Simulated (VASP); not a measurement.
# Li5Rh3 (R-3m) in VASP: a series of runs

Runs on Li5Rh3. Level: PBEsol. Tasks: relaxation of cell and atoms.

Everything below comes from runs of VASP 6.6.1. Logs are shortened: lines on timing, memory, paths and dates and some standing lists are left out, and cuts for length are marked.

### Step 1. The cell of the first run

It takes space group R-3m (No. 166, trigonal). Conventional cell: a = 5.922 Å, b = 5.922 Å, c = 14.506 Å, α = 90.00°, β = 90.00°, γ = 120.00°. Within 3.9 Å of Li (site symmetry -3m) lie 6 Li at 2.96 Å and 6 Rh at 2.96 Å. Within 3.9 Å of Li (site symmetry 2/m) lie 8 Li at 2.96 Å and 4 Rh at 2.96 Å. Within 3.9 Å of Li (site symmetry -3m) lie 6 Li at 2.96 Å and 6 Rh at 2.96 Å. Rh (site symmetry 2/m) has 8 Li at 2.96 Å and 4 Rh at 2.96 Å within 3.9 Å.

### Step 2. Relaxation of cell and atoms, PBEsol

The input, INCAR:

```
ALGO = Normal
EDIFF = 1E-7
EDIFFG = -0.01
ENCUT = 750
GGA = PS
GGA_COMPAT = False
IBRION = 2
ISIF = 3
ISMEAR = -1
LASPH = True
LCHARG = False
LREAL = False
LWAVE = False
NELM = 120
NELMIN = 4
NSW = 60
PREC = Accurate
SIGMA = 0.05
```

The input, KPOINTS:

```
k-points
0
Gamma
  4 4 4
```

The input, POSCAR:

```
Li5Rh3
1.0
    0.0000000000      4.1875000000      4.1875000000
    4.1875000000      0.0000000000      4.1875000000
    4.1875000000      4.1875000000      0.0000000000
Li Rh
5 3
Direct
    0.0000000000      0.0000000000      0.0000000000
    0.0000000000      0.0000000000      0.5000000000
    0.0000000000      0.5000000000      0.0000000000
    0.5000000000      0.0000000000      0.0000000000
    0.5000000000      0.5000000000      0.5000000000
    0.0000000000      0.5000000000      0.5000000000
    0.5000000000      0.0000000000      0.5000000000
    0.5000000000      0.5000000000      0.0000000000
```

Potentials or basis: VASP PAW PBE potentials, release 64 (Li_sv, Rh_pv).

The run is started by

```console
$ cat potpaw_PBE.64/Li_sv/POTCAR potpaw_PBE.64/Rh_pv/POTCAR > POTCAR
$ mpirun -np 1 vasp_std > vasp.out
```

OUTCAR:

```text
EDIFF = 1E-7
   EDIFFG = -0.01
   ENCUT = 750
   GGA = PS
   IBRION = 2
   ISIF = 3
   ISMEAR = -1
   LASPH = True
   LREAL = False
   NELM = 120
   NELMIN = 4
   NSW = 60
   PREC = Accurate

 ion  position               nearest neighbor table
   1  0.000  0.000  0.000-   6 2.96   7 2.96   6 2.96   8 2.96   7 2.96   8 2.96
   2  0.000  0.000  0.500-   6 2.96   7 2.96   6 2.96   7 2.96
   3  0.000  0.500  0.000-   6 2.96   8 2.96   6 2.96   8 2.96
   4  0.500  0.000  0.000-   7 2.96   8 2.96   7 2.96   8 2.96
   5  0.500  0.500  0.500-   6 2.96   7 2.96   8 2.96   8 2.96   7 2.96   6 2.96
   6  0.000  0.500  0.500-   2 2.96   3 2.96   5 2.96   1 2.96   3 2.96   8 2.96   1 2.96   2 2.96
                             7 2.96   5 2.96   7 2.96   8 2.96
   7  0.500  0.000  0.500-   2 2.96   4 2.96   5 2.96   1 2.96   4 2.96   8 2.96   5 2.96   6 2.96
                             8 2.96   1 2.96   2 2.96   6 2.96
   8  0.500  0.500  0.000-   3 2.96   4 2.96   5 2.96   5 2.96   6 2.96   7 2.96   1 2.96   4 2.96
                             7 2.96   1 2.96   3 2.96   6 2.96

  LATTYP: Found a face centered cubic cell.
 ALAT       =     8.3750000000

  Lattice vectors:

 A1 = (   0.0000000000,   4.1875000000,   4.1875000000)
 A2 = (   4.1875000000,   0.0000000000,   4.1875000000)
 A3 = (   4.1875000000,   4.1875000000,   0.0000000000)

Analysis of symmetry for initial positions (statically):
=====================================================================
 Subroutine PRICEL returns:
 Original cell was already a primitive cell.

 Routine SETGRP: Setting up the symmetry group for a
 face centered cubic supercell.

 Subroutine GETGRP returns: Found 12 space group operations
 (whereof 12 operations were pure point group operations)
 out of a pool of 48 trial point group operations.

The static configuration has the point symmetry D_3d.

Analysis of symmetry for dynamics (positions and initial velocities):
=====================================================================
 Subroutine PRICEL returns:
 Original cell was already a primitive cell.

 Routine SETGRP: Setting up the symmetry group for a
 face centered cubic supercell.

 Subroutine GETGRP returns: Found 12 space group operations
 (whereof 12 operations were pure point group operations)
 out of a pool of 48 trial point group operations.

The dynamic configuration has the point symmetry D_3d.

 Subroutine INISYM returns: Found 12 space group operations
 (whereof 12 operations are pure point group operations),
 and found     1 'primitive' translations

----------------------------------------------------------------------------------------

                                     Primitive cell

  volume of cell :     146.8569

  direct lattice vectors                    reciprocal lattice vectors
     0.000000000  4.187500000  4.187500000    -0.119402985  0.119402985  0.119402985
[... 77 lines left out ...]
   PREC   = accura    normal or accurate (medium, high low for compatibility)
   ISTART =      0    job   : 0-new  1-cont  2-samecut
   ICHARG =      2    charge: 1-file 2-atom 10-const
   ISPIN  =      1    spin polarized calculation?
   LNONCOLLINEAR =      F non collinear calculations
   LSORBIT =      F    spin-orbit coupling
   LASPH  =      T    aspherical Exc in radial PAW
   ENCUT  =  750.0 eV  55.12 Ry    7.42 a.u.  13.22 13.22 13.22*2*pi/ulx,y,z
   NELM   =    120;   NELMIN=  4; NELMDL= -5     # of ELM steps
   EDIFF  = 0.1E-06   stopping-criterion for ELM
   LREAL  =      F    real-space projection
   EDIFFG = -.1E-01   stopping-criterion for IOM
   NSW    =     60    number of steps for IOM
   IBRION =      2    ionic relax: 0-MD 1-quasi-New 2-CG
   NFREE  =      1    steps in history (QN), initial steepest desc. (CG)
   ISIF   =      3    stress and relaxation
   ISYM   =      2    0-nonsym 1-usesym 2-fastsym
   POTIM  = 0.5000    time-step for ionic-motion
   TEBEG  =    0.0;   TEEND  =   0.0 temperature during run
   PSTRESS=    0.0 pullay stress
   NELECT =      60.0000    total number of electrons
   NUPDOWN=      -1.0000    fix difference up-down
   EMIN   =  10.00;   EMAX   =-10.00  energy-range for DOS
   EFERMI =   0.00;   METHOD = LEGACY
   ISMEAR =    -1;   SIGMA  =   0.05  broadening in eV -4-tet -1-fermi 0-gaus
   EFERMI_NEDOS =   21; number of points for ismear=-14 and -15
   IALGO  =     38    algorithm
   IMIX   =      4    mixing-type and parameters
     AMIX     =   0.40;   BMIX     =  1.00
     AMIX_MAG =   1.60;   BMIX_MAG =  1.00
  volume/ion in A,a.u.               =      18.36       123.88
  Fermi-wavevector in a.u.,A,eV,Ry     =   1.214769  2.295581 20.077630  1.475664
  Thomas-Fermi vector in A             =   2.350178
   LORBIT       =      0    0 simple, 1 ext, 2 COOP (PROOUT), +10 PAW based schemes
   GGA     = PS    functional components
   LHFCALC =     F    Hartree Fock is set to
   AEXX    =    0.0000 exact exchange contribution
   IVDW    =     0    specifies the selected vdW correction
   LEPSILON=     F    determine dielectric tensor
   LRPA    =     F    only Hartree local field effects (RPA)
 conjugate gradient relaxation of ions
 non-spin polarized calculation
  energy-cutoff  :      750.00
  volume of cell :      146.86
 maximum number of plane-waves:      6861
 NGX is ok and might be reduce to    54
   NGX = 27   NGY = 27   NGZ = 27

--------------------------------------- Ionic step        1  -------------------------------------------

 number of electron      59.9999985 magnetization

 Free energy of the ion-electron system (eV)
  ---------------------------------------------------
  ext. energy  EPLUGINS =         0.00000000
  ---------------------------------------------------
  free energy    TOTEN  =       -32.18536126 eV

  energy without entropy =      -32.08697174  energy(sigma->0) =      -32.13616650

 E-fermi :   2.8186     XC(G=0):  -9.1754

 val. band max:        2.8081986100   @ k =   0.0000   0.0000   0.0000
 cond. band min:       2.8262123571   @ k =  -0.2500   0.5000   0.2500
 fundamental gap:      0.0180137471
 Fermi energy:         2.8186138560

 k-point     1 :       0.0000    0.0000    0.0000
  band No.  band energies     occupation
      1     -42.6950      2.00000
      2     -42.6811      2.00000
      3     -42.6811      2.00000
      4     -42.6742      2.00000
      5     -42.5320      2.00000
      6     -42.5320      2.00000
[... 705 lines left out ...]
--------------------------------------- Ionic step        6  -------------------------------------------

 number of electron      59.9999990 magnetization

 Free energy of the ion-electron system (eV)
  ---------------------------------------------------
  ext. energy  EPLUGINS =         0.00000000
  ---------------------------------------------------
  free energy    TOTEN  =       -34.69932681 eV

  energy without entropy =      -34.61994322  energy(sigma->0) =      -34.65963501

 E-fermi :   5.5496     XC(G=0): -10.6632

 val. band max:        5.5484030105   @ k =   0.2500   0.2500   0.2500
 cond. band min:       5.5597723319   @ k =  -0.2500   0.2500   0.0000
 fundamental gap:      0.0113693213
 Fermi energy:         5.5496346108

 k-point     1 :       0.0000    0.0000    0.0000
  band No.  band energies     occupation
      1     -40.7284      2.00000
      2     -40.3796      2.00000
      3     -40.3796      2.00000
      4     -40.0615      2.00000
      5     -40.0615      2.00000
      6     -40.0231      2.00000
[... 531 lines left out ...]
  FREE ENERGIE OF THE ION-ELECTRON SYSTEM (eV)
  ---------------------------------------------------
  free  energy   TOTEN  =       -34.6993268051 eV

  energy  without entropy=      -34.6199432193  energy(sigma->0) =      -34.65963501

 reached required accuracy - stopping structural energy minimisation
```

Run time: 6.8 min. Hardware: 1 thread of Intel Xeon 6975P-C (Granite Rapids), shared host; peak memory 0.5 GiB.

What came out:

```
Free energy                           : -34.6993 eV
Relaxed volume                        : 13.01 Å³/atom
Relaxed cell                          : a = 5.274 Å, b = 5.274 Å, c = 5.274 Å, α = 60.15°, β = 60.15°, γ = 60.15°
Space group after relaxing (to 0.1 Å) : R-3m (No. 166)
Energy gained by relaxing             : 314.2 meV/atom
Ionic steps                           : 6
Pressure after relaxing               : 0.1 GPa
Band gap on the k mesh                : zero (bands 30 and 31 overlap by 0.37 eV)
```

Step by step:
```tsv
step	energy change (eV)	largest force (eV/Å)	pressure (GPa)	volume (Å³)
1	0.0000	0.0000	-13.74	146.86
2	-2.2306	0.0000	-7.02	115.87
3	-2.4796	0.0000	-1.11	106.36
4	-2.4822	0.0000	-0.08	105.12
5	-2.5092	0.0000	0.00	104.47
6	-2.5140	0.0000	0.08	104.06
```

Final structure:
```
Li Rh
1.0
    -0.00818    3.72910    3.72910
     3.72910   -0.00818    3.72910
     3.72910    3.72910   -0.00818
Li Rh
5 3
Direct
  0.00000 0.00000 0.00000
  0.00000 0.00000 0.50000
  0.00000 0.50000 0.00000
  0.50000 0.00000 0.00000
  0.50000 0.50000 0.50000
  0.00000 0.50000 0.50000
  0.50000 0.00000 0.50000
  0.50000 0.50000 0.00000
```

Caveat: the volume moved by over 15 % at a fixed basis, so the end points are rough; the PAW data sets were made with another functional, which shifts forces and pressure a little.

### Step 3. Relaxation of cell and atoms, PBEsol

The input, INCAR:

```
PREC = Accurate
ENCUT = 750
EDIFF = 1E-7
ISMEAR = -1
SIGMA = 0.05
LREAL = F
LASPH = T
NELM = 120
ALGO = Normal
ISIF = 3
LWAVE = F
LCHARG = F
GGA = PS
IBRION = 2
NSW = 60
EDIFFG = -0.01
GGA_COMPAT = F
NELMIN = 4
```

The input, KPOINTS:

```
Automatic mesh
0
Gamma
  4 4 4
```

The input, POSCAR:

```
Li5Rh3
1.0
    0.0000000000      4.1875000000      4.1875000000
    4.1875000000      0.0000000000      4.1875000000
    4.1875000000      4.1875000000      0.0000000000
Rh Li
3 5
Direct
    0.0000000000      0.0000000000      0.0000000000
    0.0000000000      0.0000000000      0.5000000000
    0.5000000000      0.0000000000      0.0000000000
    0.0000000000      0.5000000000      0.0000000000
    0.0000000000      0.5000000000      0.5000000000
    0.5000000000      0.0000000000      0.5000000000
    0.5000000000      0.5000000000      0.0000000000
    0.5000000000      0.5000000000      0.5000000000
```

Potentials or basis: VASP PAW PBE potentials, release 64 (Rh_pv, Li_sv).

The run is started by

```console
$ cat potpaw_PBE.64/Rh_pv/POTCAR potpaw_PBE.64/Li_sv/POTCAR > POTCAR
$ mpirun -np 1 vasp_std > vasp.out
```

OUTCAR:

```text
PREC = Accurate
   ENCUT = 750
   EDIFF = 1E-7
   ISMEAR = -1
   LREAL = F
   LASPH = T
   NELM = 120
   ISIF = 3
   GGA = PS
   IBRION = 2
   NSW = 60
   EDIFFG = -0.01
   NELMIN = 4

 ion  position               nearest neighbor table
   1  0.000  0.000  0.000-   2 2.96   3 2.96   4 2.96   2 2.96   5 2.96   6 2.96   4 2.96   5 2.96
                             7 2.96   3 2.96   6 2.96   7 2.96
   2  0.000  0.000  0.500-   1 2.96   5 2.96   6 2.96   1 2.96   3 2.96   4 2.96   4 2.96   5 2.96
                             8 2.96   3 2.96   6 2.96   8 2.96
   3  0.500  0.000  0.000-   1 2.96   6 2.96   7 2.96   2 2.96   6 2.96   8 2.96   4 2.96   7 2.96
                             8 2.96   1 2.96   2 2.96   4 2.96
   4  0.000  0.500  0.000-   1 2.96   2 2.96   1 2.96   2 2.96   3 2.96   3 2.96
   5  0.000  0.500  0.500-   2 2.96   1 2.96   1 2.96   2 2.96
   6  0.500  0.000  0.500-   2 2.96   3 2.96   1 2.96   3 2.96   1 2.96   2 2.96
   7  0.500  0.500  0.000-   3 2.96   1 2.96   3 2.96   1 2.96
   8  0.500  0.500  0.500-   3 2.96   2 2.96   3 2.96   2 2.96

  LATTYP: Found a face centered cubic cell.
 ALAT       =     8.3750000000

  Lattice vectors:

 A1 = (   0.0000000000,   4.1875000000,   4.1875000000)
 A2 = (   4.1875000000,   0.0000000000,   4.1875000000)
 A3 = (   4.1875000000,   4.1875000000,   0.0000000000)

Analysis of symmetry for initial positions (statically):
=====================================================================
 Subroutine PRICEL returns:
 Original cell was already a primitive cell.

 Routine SETGRP: Setting up the symmetry group for a
 face centered cubic supercell.

 Subroutine GETGRP returns: Found 12 space group operations
 (whereof  4 operations were pure point group operations)
 out of a pool of 48 trial point group operations.

The static configuration has the point symmetry C_2h.
 The point group associated with its full space group is D_3d.

Analysis of symmetry for dynamics (positions and initial velocities):
=====================================================================
 Subroutine PRICEL returns:
 Original cell was already a primitive cell.

 Routine SETGRP: Setting up the symmetry group for a
 face centered cubic supercell.

 Subroutine GETGRP returns: Found 12 space group operations
 (whereof  4 operations were pure point group operations)
[... 110 lines left out ...]
   ISYM   =      2    0-nonsym 1-usesym 2-fastsym
   POTIM  = 0.5000    time-step for ionic-motion
   TEBEG  =    0.0;   TEEND  =   0.0 temperature during run
   PSTRESS=    0.0 pullay stress
   NELECT =      60.0000    total number of electrons
   NUPDOWN=      -1.0000    fix difference up-down
   EMIN   =  10.00;   EMAX   =-10.00  energy-range for DOS
   EFERMI =   0.00;   METHOD = LEGACY
   ISMEAR =    -1;   SIGMA  =   0.05  broadening in eV -4-tet -1-fermi 0-gaus
   EFERMI_NEDOS =   21; number of points for ismear=-14 and -15
   IALGO  =     38    algorithm
   IMIX   =      4    mixing-type and parameters
     AMIX     =   0.40;   BMIX     =  1.00
     AMIX_MAG =   1.60;   BMIX_MAG =  1.00
  volume/ion in A,a.u.               =      18.36       123.88
  Fermi-wavevector in a.u.,A,eV,Ry     =   1.214769  2.295581 20.077630  1.475664
  Thomas-Fermi vector in A             =   2.350178
   LORBIT       =      0    0 simple, 1 ext, 2 COOP (PROOUT), +10 PAW based schemes
   GGA     = PS    functional components
   LHFCALC =     F    Hartree Fock is set to
   AEXX    =    0.0000 exact exchange contribution
   IVDW    =     0    specifies the selected vdW correction
   LEPSILON=     F    determine dielectric tensor
   LRPA    =     F    only Hartree local field effects (RPA)
 conjugate gradient relaxation of ions
 non-spin polarized calculation
  energy-cutoff  :      750.00
  volume of cell :      146.86
 maximum number of plane-waves:      6861
 NGX is ok and might be reduce to    54
   NGX = 27   NGY = 27   NGZ = 27

--------------------------------------- Ionic step        1  -------------------------------------------

 number of electron      59.9999985 magnetization

 Free energy of the ion-electron system (eV)
  ---------------------------------------------------
  ext. energy  EPLUGINS =         0.00000000
  ---------------------------------------------------
  free energy    TOTEN  =       -32.18536315 eV

  energy without entropy =      -32.08697256  energy(sigma->0) =      -32.13616786

 E-fermi :   2.8186     XC(G=0):  -9.1754

 val. band max:        2.8081768088   @ k =   0.0000   0.0000   0.0000
 cond. band min:       2.8261837914   @ k =  -0.2500   0.5000   0.2500
 fundamental gap:      0.0180069826
 Fermi energy:         2.8185898289

 k-point     1 :       0.0000    0.0000    0.0000
  band No.  band energies     occupation
      1     -42.6950      2.00000
      2     -42.6811      2.00000
      3     -42.6811      2.00000
      4     -42.6742      2.00000
      5     -42.5320      2.00000
      6     -42.5320      2.00000
[... 705 lines left out ...]
--------------------------------------- Ionic step        6  -------------------------------------------

 number of electron      59.9999990 magnetization

 Free energy of the ion-electron system (eV)
  ---------------------------------------------------
  ext. energy  EPLUGINS =         0.00000000
  ---------------------------------------------------
  free energy    TOTEN  =       -34.69932690 eV

  energy without entropy =      -34.62001028  energy(sigma->0) =      -34.65966859

 E-fermi :   5.5509     XC(G=0): -10.6650

 val. band max:        5.5495881323   @ k =   0.0000   0.2500   0.0000
 cond. band min:       5.5609035930   @ k =   0.2500   0.0000  -0.2500
 fundamental gap:      0.0113154607
 Fermi energy:         5.5509257421

 k-point     1 :       0.0000    0.0000    0.0000
  band No.  band energies     occupation
      1     -40.7249      2.00000
      2     -40.3767      2.00000
      3     -40.3767      2.00000
      4     -40.0590      2.00000
      5     -40.0590      2.00000
      6     -40.0208      2.00000
[... 531 lines left out ...]
  FREE ENERGIE OF THE ION-ELECTRON SYSTEM (eV)
  ---------------------------------------------------
  free  energy   TOTEN  =       -34.6993268964 eV

  energy  without entropy=      -34.6200102826  energy(sigma->0) =      -34.65966859

 reached required accuracy - stopping structural energy minimisation
```

CONTCAR:

```text
Li5Rh3
   1.00000000000000
    -0.0000000000000000    3.7378451579078424    3.7378451579078420
     3.7276297927739090    0.0102153651339330    3.7276297927739095
     3.7378451579078424    3.7378451579078420    0.0000000000000000
  Rh              Li
     3     5
Direct
     0.0000000000000000    1.0000000000000000    0.0000000000000000
     0.0000000000000000    1.0000000000000000    0.5000000000000000
     0.5000000000000000    0.0000000000000000    0.0000000000000000
     0.0000000000000000    0.5000000000000000    0.0000000000000000
     0.0000000000000000    0.5000000000000000    0.5000000000000000
     0.5000000000000000    0.0000000000000000    0.5000000000000000
     0.5000000000000000    0.5000000000000000    0.0000000000000000
     0.5000000000000000    0.5000000000000000    0.5000000000000000

  0.00000000E+00  0.00000000E+00  0.00000000E+00
  0.00000000E+00  0.00000000E+00  0.00000000E+00
  0.00000000E+00  0.00000000E+00  0.00000000E+00
  0.00000000E+00  0.00000000E+00  0.00000000E+00
  0.00000000E+00  0.00000000E+00  0.00000000E+00
  0.00000000E+00  0.00000000E+00  0.00000000E+00
  0.00000000E+00  0.00000000E+00  0.00000000E+00
  0.00000000E+00  0.00000000E+00  0.00000000E+00
```

Wall time 8.9 min (1 thread of Intel Xeon 6975P-C (Granite Rapids), shared host); peak memory 0.48 GiB.

Results:

```yaml
Free_energy: -34.6993 eV
Relaxed_volume: 13.00 Å³/atom
Relaxed_cell: a = 5.286 Å, b = 5.272 Å, c = 5.286 Å, α = 59.91°, β = 60.00°, γ = 59.91°
Space_group_after_relaxing_to_0.1_Å: R-3m (No. 166)
Energy_gained_by_relaxing: 314.2 meV/atom
Ionic_steps: 6
Pressure_after_relaxing: 0.1 GPa
Band_gap_on_the_k_mesh: zero (bands 30 and 31 overlap by 0.37 eV)
```

The path:
| step | energy change (eV) | largest force (eV/Å) | pressure (GPa) | volume (Å³) |
| --- | --- | --- | --- | --- |
| 1 | 0.0000 | 0.0000 | -13.73 | 146.86 |
| 2 | -2.2303 | 0.0000 | -7.02 | 115.87 |
| 3 | -2.4794 | 0.0000 | -1.14 | 106.40 |
| 4 | -2.4822 | 0.0000 | -0.08 | 105.11 |
| 5 | -2.5092 | 0.0000 | 0.01 | 104.46 |
| 6 | -2.5140 | 0.0000 | 0.12 | 104.02 |

Final structure:
```
Rh Li
1.0
     0.00000    3.73785    3.73785
     3.72763    0.01022    3.72763
     3.73785    3.73785    0.00000
Rh Li
3 5
Cartesian
  3.7276 0.0102 3.7276
  5.5966 1.8791 3.7276
  0.0000 1.8689 1.8689
  1.8638 0.0051 1.8638
  3.7327 1.8740 1.8638
  1.8689 3.7378 1.8689
  1.8638 1.8740 3.7327
  3.7327 3.7430 3.7327
```

Levels at points of the mesh, in eV from the Fermi level:
| k point | band 27 | band 28 | band 29 | band 30 | band 31 | band 32 | band 33 | band 34 |
| --- | --- | --- | --- | --- | --- | --- | --- | --- |
| (0.00, 0.00, 0.00) | -0.29 | 0.02 | 0.02 | 0.28 | 0.38 | 0.38 | 0.55 | 1.68 |
| (0.50, 0.00, 0.00) | -1.76 | -1.40 | -0.85 | -0.33 | -0.05 | 2.12 | 2.17 | 2.18 |
| (0.00, 0.50, 0.00) | -0.37 | -0.37 | -0.02 | -0.02 | 1.62 | 1.62 | 1.68 | 2.17 |
| (0.50, 0.50, 0.00) | -1.79 | -1.77 | -1.21 | -0.34 | -0.09 | 0.81 | 1.30 | 1.71 |

Caveat: the volume moved by over 15 % at a fixed basis, so the end points are rough; the PAW data sets were made with another functional, which shifts forces and pressure a little.
